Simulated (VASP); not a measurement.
# The low-index faces of La

Aim: compare the low-index faces of La at one level of theory.

Main program and level: VASP 6.6.1; PBEsol; plane waves and PAW (La).

## 1. Set-up

It takes space group P6_3/mmc (No. 194, hexagonal). The conventional cell has a = 3.750 Å, b = 3.750 Å, c = 6.071 Å, α = 90.00°, β = 90.00°, γ = 120.00°. La has 12 La at 3.73 to 3.75 Å nearest.

As a file:

```xyz
2
Lattice="3.7500 0.0000 0.0000 -1.8750 3.2476 0.0000 0.0000 0.0000 6.0713" Properties=species:S:1:pos:R:3 pbc="T T T"
La    0.0000    0.0000    0.0000
La    0.0000    2.1651    3.0356
```

## 2. The bulk reference, job relaxation, k-mesh 12×12×7

The bulk crystal is relaxed first, so that the slabs are cut at this functional's lattice.

INCAR

```
SYSTEM = La
PREC = Accurate
ENCUT = 420
EDIFF = 1E-06
NELM = 120
ISMEAR = 1
SIGMA = 0.15
LREAL = .FALSE.
ALGO = Normal
GGA = PS
NBANDS = 17
LASPH = .TRUE.
LORBIT = 11
LWAVE = .FALSE.
LCHARG = .FALSE.
KPAR = 4
IBRION = 2
NSW = 30
ISIF = 3
EDIFFG = -0.01
POTIM = 0.4
```

POSCAR

```
La
1.0
    3.7500000000      0.0000000000      0.0000000000
   -1.8750000000      3.2475952642      0.0000000000
    0.0000000000      0.0000000000      6.0712500000
La
2
Direct
    0.0000000000      0.0000000000      0.0000000000
    0.3333333333      0.6666666667      0.5000000000
```

KPOINTS

```
Automatic mesh
0
Gamma
12 12 7
0 0 0
```

PAW data sets: La (PBE family, release 64).

Run with:

```
> mpirun -np 4 vasp_std
```

The log of the run:

```text
[banner, memory and clock lines left out]
running    4 mpi-ranks, on    1 nodes
 distrk:  each k-point on    1 cores,    4 groups
 distr:  one band on    1 cores,    1 groups

 POSCAR found type information on POSCAR La
 POSCAR found :  1 types and       2 ions
|                                                                             |
|               ----> ADVICE to this user running VASP <----                  |
|                                                                             |
|     You enforced a specific xc type in the INCAR file but a different       |
|     [... a line on the potential file left out ...]
|     I HOPE YOU KNOW WHAT YOU ARE DOING!                                     |
|                                                                             |

 LDA part: xc-table for (Slater+PW92), standard interpolation
 POSCAR, INCAR and KPOINTS ok, starting setup
 FFT: planning ... GRIDC
 FFT: planning ... GRID_SOFT
 FFT: planning ... GRID
 WAVECAR not read
 entering main loop
       N       E                     dE             d eps       ncg     rms          rms(c)
DAV:   1     0.231286549466E+03    0.23129E+03   -0.66914E+03  2584   0.147E+03
DAV:   2     0.214609460615E+02   -0.20983E+03   -0.20755E+03  3752   0.303E+02
DAV:   3    -0.755199868295E+01   -0.29013E+02   -0.28530E+02  4411   0.128E+02
DAV:   4    -0.104036549369E+02   -0.28517E+01   -0.28168E+01  5137   0.359E+01
DAV:   5    -0.106138861801E+02   -0.21023E+00   -0.20971E+00  4128   0.969E+00    0.305E+00
DAV:   6    -0.106176881562E+02   -0.38020E-02   -0.42882E-01  5160   0.453E+00    0.155E+00
DAV:   7    -0.106010325401E+02    0.16656E-01   -0.30557E-02  4392   0.122E+00    0.472E-01
DAV:   8    -0.105993855535E+02    0.16470E-02   -0.50133E-03  5168   0.578E-01    0.559E-02
DAV:   9    -0.105994412519E+02   -0.55698E-04   -0.40869E-04  4704   0.141E-01    0.307E-02
DAV:  10    -0.105994575743E+02   -0.16322E-04   -0.64011E-05  5136   0.507E-02    0.216E-02
DAV:  11    -0.105994628391E+02   -0.52648E-05   -0.11594E-05  4632   0.268E-02    0.107E-02
DAV:  12    -0.105994656706E+02   -0.28316E-05   -0.55533E-06  4696   0.174E-02    0.317E-03
DAV:  13    -0.105994657871E+02   -0.11650E-06   -0.85650E-07  3312   0.785E-03
   1 F= -.10599466E+02 E0= -.10599809E+02  d E =-.105995E+02
 curvature:   0.00 expect dE= 0.000E+00 dE for cont linesearch  0.000E+00
 trial: gam= 0.00000 g(F)=  0.181E-53 g(S)=  0.337E-01 ort = 0.000E+00 (trialstep = 0.100E+01)
 search vector abs. value=  0.337E-01
 bond charge predicted
       N       E                     dE             d eps       ncg     rms          rms(c)
DAV:   1    -0.108662332791E+02   -0.26677E+00   -0.78607E+00  3778   0.252E+01    0.238E+00
DAV:   2    -0.106894441863E+02    0.17679E+00   -0.74465E-01  5018   0.101E+01    0.125E+00
DAV:   3    -0.106207386210E+02    0.68706E-01   -0.46099E-01  3912   0.590E+00    0.408E-01
DAV:   4    -0.106202771077E+02    0.46151E-03   -0.64330E-02  5147   0.253E+00    0.137E-01
DAV:   5    -0.106215549669E+02   -0.12779E-02   -0.46192E-03  4222   0.470E-01    0.133E-01
DAV:   6    -0.106219413757E+02   -0.38641E-03   -0.30181E-03  5147   0.410E-01    0.718E-02
DAV:   7    -0.106219318402E+02    0.95355E-05   -0.33505E-04  4552   0.169E-01    0.207E-02
DAV:   8    -0.106219361544E+02   -0.43142E-05   -0.80202E-05  5027   0.857E-02    0.855E-03
DAV:   9    -0.106219345716E+02    0.15828E-05   -0.28021E-06  3840   0.142E-02    0.356E-03
DAV:  10    -0.106219351067E+02   -0.53514E-06   -0.20128E-06  3252   0.127E-02
   2 F= -.10621935E+02 E0= -.10621891E+02  d E =-.224693E-01
[...]
3 F= -.10624690E+02 E0= -.10624506E+02  d E =-.252246E-01
[...]
4 F= -.10624704E+02 E0= -.10624513E+02  d E =-.252384E-01
[...]
5 F= -.10624776E+02 E0= -.10624566E+02  d E =-.716573E-04
 trial-energy change:   -0.000072  1 .order   -0.000069   -0.000079   -0.000058
 step:   4.2768(harm=  4.2768)  dis= 0.00000  next Energy=   -10.624857 (dE=-0.153E-03)
 bond charge predicted
       N       E                     dE             d eps       ncg     rms          rms(c)
DAV:   1    -0.106268882107E+02   -0.21128E-02   -0.13324E-01  4024   0.768E+00    0.201E-01
DAV:   2    -0.106253787370E+02    0.15095E-02   -0.46924E-03  4648   0.704E-01    0.103E-01
DAV:   3    -0.106248892141E+02    0.48952E-03   -0.24683E-03  5067   0.513E-01    0.250E-02
DAV:   4    -0.106248887999E+02    0.41421E-06   -0.90937E-05  4517   0.836E-02    0.153E-02
DAV:   5    -0.106248905421E+02   -0.17421E-05   -0.52661E-06  3813   0.244E-02    0.310E-03
DAV:   6    -0.106248906619E+02   -0.11985E-06   -0.98583E-07  3042   0.161E-02
   6 F= -.10624891E+02 E0= -.10624640E+02  d E =-.186450E-03
 curvature:  -2.15 expect dE=-0.554E-05 dE for cont linesearch -0.210E-05
 trial: gam=-0.06895 g(F)=  0.468E-48 g(S)=  0.258E-05 ort = 0.839E-05 (trialstep = 0.173E+01)
 search vector abs. value=  0.177E-05
 reached required accuracy - stopping structural energy minimisation
```

It took 1.9 min on 4 MPI ranks of Intel Xeon Platinum 8559C (Emerald Rapids), shared host; peak memory 0.91 GiB; 7.4 min of CPU time.

Lines that name or quote the potential files are left out of all logs, and their timing lines are given in words.

From OUTCAR (step 2):

```text
ion  position               nearest neighbor table
   1  0.000  0.000  0.000-
   2  0.333  0.667  0.500-

  LATTYP: Found a hexagonal cell.
 ALAT       =     3.7500000000
 C/A-ratio  =     1.6190000000

 Subroutine GETGRP returns: Found 24 space group operations
 (whereof 12 operations were pure point group operations)

The static configuration has the point symmetry D_3h.
 The point group associated with its full space group is D_6h.

 Found     76 irreducible k-points:

   k-points           NKPTS =     76   k-points in BZ     NKDIM =     76   number of bands    NBANDS=     17

   dimension x,y,z NGX =    28 NGY =   28 NGZ =   42
   dimension x,y,z NGXF=    56 NGYF=   56 NGZF=   84

   ENCUT  =  420.0 eV  30.87 Ry    5.56 a.u.   6.27  6.27 10.15*2*pi/ulx,y,z

   NELECT =      22.0000    total number of electrons

 k-points in reciprocal lattice and weights: Automatic mesh
   0.00000000  0.00000000  0.00000000       0.001
   0.08333333  0.00000000  0.00000000       0.006
   0.16666667  0.00000000  0.00000000       0.006
   0.25000000  0.00000000  0.00000000       0.006
   0.33333333  0.00000000  0.00000000       0.006
   0.41666667  0.00000000  0.00000000       0.006
   0.50000000  0.00000000  0.00000000       0.003
   0.08333333  0.08333333  0.00000000       0.006
   0.16666667  0.08333333  0.00000000       0.012
[...]
0.33333333  0.25000000  0.42857143       0.024
   0.33333333  0.33333333  0.42857143       0.004

 average (electrostatic) potential at core
       1 -95.4987       2 -95.4987

 E-fermi :   8.4081

 k-point     1 :       0.0000    0.0000    0.0000
  band No.  band energies     occupation
    ...
      6      -7.1032      2.00000
      7      -7.1032      2.00000
      8      -7.0786      2.00000
      9       5.2473      2.00000
     10       6.5644      2.00000
     11       9.5312     -0.00000
     12       9.8011     -0.00000
     13       9.8011     -0.00000
     14      10.0794     -0.00000
     15      10.1709     -0.00000
    ...

 k-point     2 :       0.0833    0.0000    0.0000
  band No.  band energies     occupation
    ...
      6      -7.2035      2.00000
      7      -7.1153      2.00000
      8      -7.0928      2.00000
      9       5.4535      2.00000
     10       6.7549      2.00000
     11       9.1259     -0.00000
     12       9.8487     -0.00000
     13       9.8867     -0.00000
     14       9.8940     -0.00000
     15      10.0495     -0.00000
    ...

 k-point     3 :       0.1667    0.0000    0.0000
  band No.  band energies     occupation
    ...
      6      -7.4344      2.00000
      7      -7.1513      2.00000
      8      -7.1369      2.00000
      9       5.9951      2.00000
     10       7.1869      2.00000
     11       8.6734     -0.03133
     12       9.2437     -0.00000
     13       9.5162     -0.00000
     14       9.8826     -0.00000
     15      10.0782     -0.00000
    ...

  Total       -0.0081745     -0.0081745     -0.0003548      0.0000000      0.0000000      0.0000000
  in kB       -0.1894783     -0.1894783     -0.0082242      0.0000000      0.0000000      0.0000000
  external PRESSURE =      -0.1290603 kB  Pullay stress =       0.0000000 kB

  energy-cutoff  :      420.00
  volume of cell :       69.12
      direct lattice vectors                 reciprocal lattice vectors
     3.661128287  0.000000000  0.000000000     0.273139842  0.157697361  0.000000000
    -1.830564143  3.170630103 -0.000000000    -0.000000000  0.315394722  0.000000000
    -0.000000000 -0.000000000  5.954562187    -0.000000000  0.000000000  0.167938459

 POSITION                                       TOTAL-FORCE (eV/Angst)
 -----------------------------------------------------------------------------------
     -0.00000     -0.00000      0.00000         0.000000      0.000000     -0.000000
     -0.00000      2.11375      2.97728        -0.000000     -0.000000      0.000000
 -----------------------------------------------------------------------------------
    total drift:                                0.000000     -0.000000     -0.000000

  FREE ENERGIE OF THE ION-ELECTRON SYSTEM (eV)
  ---------------------------------------------------
  free  energy   TOTEN  =       -10.6248906619 eV

  energy  without entropy=      -10.6241387032  energy(sigma->0) =      -10.62464001

 reached required accuracy - stopping structural energy minimisation

 total charge
# of ion       s       p       d       f       tot
--------------------------------------------------
    1        2.103   5.525   0.939   0.093   8.659
    2        2.103   5.525   0.939   0.093   8.659
--------------------------------------------------
tot          4.205  11.050   1.878   0.186  17.319

[... 3 further parts left out ...]
```

The PAW data sets were made with PBE, which is usual practice but a small mismatch for other functionals. The run keeps the 24 symmetry operations of its start, so it cannot find a distortion of lower symmetry.

Relaxation path:

| step | energy less that of the first step (eV) | largest force (eV/Å) | pressure (GPa) | volume (Å³) |
| --- | --- | --- | --- | --- |
| 1 | 0.0000 | 0.0000 | -1.65 | 73.94 |
| 2 | -0.0225 | 0.0000 | -0.56 | 70.72 |
| 3 | -0.0252 | 0.0000 | -0.04 | 69.27 |
| 4 | -0.0252 | 0.0000 | 0.00 | 69.17 |
| 5 | -0.0253 | 0.0000 | 0.00 | 69.16 |
| 6 | -0.0254 | 0.0000 | -0.01 | 69.12 |

| conventional cell, symmetrised | before | after | change |
| --- | --- | --- | --- |
| a (Å) | 3.750 | 3.661 | -2.4 % |
| b (Å) | 3.750 | 3.661 | -2.4 % |
| c (Å) | 6.071 | 5.955 | -1.9 % |
| volume (Å³/atom) | 36.97 | 34.56 | -6.5 % |

The relaxed structure:

```xyz
2
Lattice="3.6611 0.0000 0.0000 -1.8306 3.1706 0.0000 0.0000 0.0000 5.9546" Properties=species:S:1:pos:R:3 pbc="T T T"
La    0.0000    0.0000    0.0000
La    0.0000    2.1138    2.9773
```

Numbers from this step:

| Quantity | Value |
| --- | --- |
| electronic cycles | 50 |
| electrons | 22 |
| free energy (TOTEN) | -10.62 eV |
| energy at zero smearing | -10.62 eV |
| Fermi energy | 8.408 eV |
| metallic | yes |

The run ended after 6 ionic steps, 0.025 eV below its first step, once forces and stress met EDIFFG = -0.01.

Energy at zero smearing: -10.62464 eV.

## 3. The bulk reference, job self-consistent run, k-mesh 15×15×8

INCAR

```
SYSTEM = La
PREC = Normal
ENCUT = 320
EDIFF = 1E-06
NELM = 120
ISMEAR = 1
SIGMA = 0.15
LREAL = .FALSE.
ALGO = Fast
GGA = PS
NBANDS = 17
LASPH = .TRUE.
LORBIT = 11
LWAVE = .FALSE.
LCHARG = .FALSE.
KPAR = 4
```

POSCAR

```
La
1.0
    3.6611282867      0.0000000000      0.0000000000
   -1.8305641433      3.1706301028      0.0000000000
    0.0000000000      0.0000000000      5.9545621869
La
2
Direct
    0.0000000000      0.0000000000      0.0000000000
    0.3333333333      0.6666666667      0.5000000000
```

KPOINTS

```
Automatic mesh
0
Gamma
15 15 8
0 0 0
```

Run with:

```
> mpirun -np 4 vasp_std
```

The log of the run:

```text
[banner, memory and clock lines left out]
running    4 mpi-ranks, on    1 nodes
 distrk:  each k-point on    1 cores,    4 groups
 distr:  one band on    1 cores,    1 groups

 POSCAR found type information on POSCAR La
 POSCAR found :  1 types and       2 ions
 [... a notice as in an earlier step ...]

 LDA part: xc-table for (Slater+PW92), standard interpolation
 POSCAR, INCAR and KPOINTS ok, starting setup
 FFT: planning ... GRIDC
 FFT: planning ... GRID_SOFT
 FFT: planning ... GRID
 WAVECAR not read
 entering main loop
       N       E                     dE             d eps       ncg     rms          rms(c)
DAV:   1     0.212281738181E+03    0.21228E+03   -0.56893E+03  4598   0.121E+03
DAV:   2     0.174953854253E+02   -0.19479E+03   -0.19277E+03  6598   0.302E+02
DAV:   3    -0.791540758524E+01   -0.25411E+02   -0.25031E+02  7952   0.121E+02
DAV:   4    -0.104764599207E+02   -0.25611E+01   -0.25302E+01  9139   0.313E+01
DAV:   5    -0.106566665237E+02   -0.18021E+00   -0.17980E+00  7443   0.877E+00    0.337E+00
RMM:   6    -0.106235655075E+02    0.33101E-01   -0.15978E-01  6955   0.420E+00    0.195E+00
RMM:   7    -0.106134895754E+02    0.10076E-01   -0.18988E-01  8145   0.238E+00    0.137E-01
RMM:   8    -0.106163040775E+02   -0.28145E-02   -0.36658E-02  7799   0.127E+00    0.967E-02
RMM:   9    -0.106178882597E+02   -0.15842E-02   -0.15591E-02  9065   0.594E-01    0.126E-01
RMM:  10    -0.106180812824E+02   -0.19302E-03   -0.51538E-03  9009   0.440E-01    0.271E-01
RMM:  11    -0.106189920785E+02   -0.91080E-03   -0.86206E-03  8035   0.684E-01    0.385E-02
RMM:  12    -0.106192505619E+02   -0.25848E-03   -0.27906E-03  9026   0.293E-01    0.672E-02
RMM:  13    -0.106195411037E+02   -0.29054E-03   -0.28676E-03  9101   0.224E-01    0.803E-02
RMM:  14    -0.106196810568E+02   -0.13995E-03   -0.13615E-03  9078   0.185E-01    0.858E-02
RMM:  15    -0.106198470847E+02   -0.16603E-03   -0.15728E-03  8832   0.170E-01    0.778E-02
RMM:  16    -0.106196431131E+02    0.20397E-03   -0.86319E-04  8516   0.221E-01    0.189E-01
RMM:  17    -0.106200264846E+02   -0.38337E-03   -0.12379E-03  8701   0.225E-01    0.760E-02
RMM:  18    -0.106201336523E+02   -0.10717E-03   -0.69195E-04  8658   0.152E-01    0.424E-02
RMM:  19    -0.106202213881E+02   -0.87736E-04   -0.70416E-04  8635   0.154E-01    0.919E-03
RMM:  20    -0.106202596839E+02   -0.38296E-04   -0.40055E-04  8654   0.108E-01    0.117E-02
RMM:  21    -0.106202918280E+02   -0.32144E-04   -0.35720E-04  7792   0.920E-02    0.196E-02
RMM:  22    -0.106203146718E+02   -0.22844E-04   -0.22364E-04  7702   0.831E-02    0.193E-02
RMM:  23    -0.106203350844E+02   -0.20413E-04   -0.21116E-04  7600   0.754E-02    0.226E-02
RMM:  24    -0.106203499747E+02   -0.14890E-04   -0.13819E-04  7501   0.688E-02    0.224E-02
RMM:  25    -0.106203660698E+02   -0.16095E-04   -0.13550E-04  7425   0.666E-02    0.200E-02
RMM:  26    -0.106203753885E+02   -0.93187E-05   -0.90069E-05  7274   0.608E-02    0.204E-02
RMM:  27    -0.106203813831E+02   -0.59946E-05   -0.80015E-05  7213   0.554E-02    0.252E-02
RMM:  28    -0.106203875900E+02   -0.62068E-05   -0.56292E-05  7126   0.518E-02    0.256E-02
RMM:  29    -0.106203939009E+02   -0.63109E-05   -0.51744E-05  6959   0.506E-02    0.248E-02
RMM:  30    -0.106204038214E+02   -0.99205E-05   -0.47508E-05  7516   0.529E-02    0.171E-02
RMM:  31    -0.106204122803E+02   -0.84590E-05   -0.45971E-05  7513   0.480E-02    0.103E-02
RMM:  32    -0.106204186492E+02   -0.63689E-05   -0.36314E-05  7227   0.445E-02    0.411E-03
RMM:  33    -0.106204229484E+02   -0.42991E-05   -0.32075E-05  6977   0.466E-02    0.398E-03
RMM:  34    -0.106204257257E+02   -0.27773E-05   -0.24776E-05  6611   0.411E-02    0.562E-03
RMM:  35    -0.106204277463E+02   -0.20206E-05   -0.20911E-05  6427   0.400E-02    0.599E-03
RMM:  36    -0.106204292500E+02   -0.15037E-05   -0.17128E-05  6295   0.367E-02    0.583E-03
RMM:  37    -0.106204299594E+02   -0.70943E-06   -0.14180E-05  6137   0.355E-02    0.254E-03
RMM:  38    -0.106204307640E+02   -0.80452E-06   -0.11475E-05  5961   0.324E-02    0.799E-04
RMM:  39    -0.106204315191E+02   -0.75518E-06   -0.99127E-06  5829   0.321E-02
   1 F= -.10620432E+02 E0= -.10620803E+02  d E =0.111407E-02
```

Run time: 47 s. Hardware: 4 MPI ranks; peak memory 0.75 GiB.

OUTCAR, selected parts (step 3):

```text
  LATTYP: Found a hexagonal cell.
 ALAT       =     3.6611282867
 C/A-ratio  =     1.6264281720

 Found    135 irreducible k-points:

   k-points           NKPTS =    135   k-points in BZ     NKDIM =    135   number of bands    NBANDS=     17

   dimension x,y,z NGX =    16 NGY =   16 NGZ =   28
   dimension x,y,z NGXF=    32 NGYF=   32 NGZF=   56

   ENCUT  =  320.0 eV  23.52 Ry    4.85 a.u.   5.34  5.34  8.69*2*pi/ulx,y,z

   NELECT =      22.0000    total number of electrons

 E-fermi :   8.4067

 k-point     1 :       0.0000    0.0000    0.0000
  band No.  band energies     occupation
    ...
      6      -7.1052      2.00000
      7      -7.1052      2.00000
      8      -7.0767      2.00000
      9       5.2499      2.00000
     10       6.5661      2.00000
     11       9.5320     -0.00000
     12       9.8012     -0.00000
     13       9.8014     -0.00000
     14      10.0893     -0.00000
     15      10.1867     -0.00000
    ...

 k-point     2 :       0.0667    0.0000    0.0000
  band No.  band energies     occupation
    ...
      6      -7.1703      2.00000
      7      -7.1130      2.00000
      8      -7.0858      2.00000
      9       5.3833      2.00000
     10       6.6903      2.00000
     11       9.2311     -0.00000
     12       9.8592     -0.00000
     13       9.9211     -0.00000
     14       9.9704     -0.00000
     15      10.0074     -0.00000
    ...

  Total       -0.0935520     -0.0935520      0.1122043     -0.0000000      0.0000000      0.0000000
  in kB       -2.1684684     -2.1684684      2.6008177     -0.0000000      0.0000000      0.0000000
  external PRESSURE =      -0.5787064 kB  Pullay stress =       0.0000000 kB

  energy-cutoff  :      320.00
  volume of cell :       69.12
      direct lattice vectors                 reciprocal lattice vectors
     3.661128287  0.000000000  0.000000000     0.273139842  0.157697361  0.000000000
    -1.830564143  3.170630103  0.000000000     0.000000000  0.315394722  0.000000000
     0.000000000  0.000000000  5.954562187     0.000000000  0.000000000  0.167938459

 POSITION                                       TOTAL-FORCE (eV/Angst)
 -----------------------------------------------------------------------------------
      0.00000      0.00000      0.00000        -0.000000      0.000000      0.000000
     -0.00000      2.11375      2.97728         0.000000      0.000000      0.000000
 -----------------------------------------------------------------------------------
    total drift:                                0.000000     -0.000000     -0.000000

  FREE ENERGIE OF THE ION-ELECTRON SYSTEM (eV)
  ---------------------------------------------------
  free  energy   TOTEN  =       -10.6204315191 eV

  energy  without entropy=      -10.6215455910  energy(sigma->0) =      -10.62080288

 total charge
# of ion       s       p       d       f       tot
--------------------------------------------------
    1        2.102   5.525   0.940   0.093   8.659
    2        2.102   5.525   0.940   0.093   8.659
--------------------------------------------------
tot          4.203  11.050   1.880   0.186  17.319

[... 2 parts as in an earlier step ...]

[... 7 further parts left out ...]
```

Numbers from this step:

```yaml
electronic_cycles: 39
fermi_energy: 8.407 eV
```

Energy at zero smearing: -10.62080 eV.

The run ends at a pressure of -0.06 GPa.

(Part 1 of 5 ends here.)

[Lines on the potential files, build, host, timing and source positions are cut from VASP's logs without a mark.]

[Logs are printed without paths, hosts, clocks, repeated set-up lines and the standing remarks that a program may print on its own settings, such as how far it seeks lower states.]

[Hosts, paths, dates, database ids (printed as entryN), source tags and the programs' standing remarks are cut or masked in the printed files.]

[Runs that stopped without an error message from VASP are left out.]

[In band tables of VASP the shares of atoms and orbitals are scaled to a sum of 1 inside the atoms' spheres.]
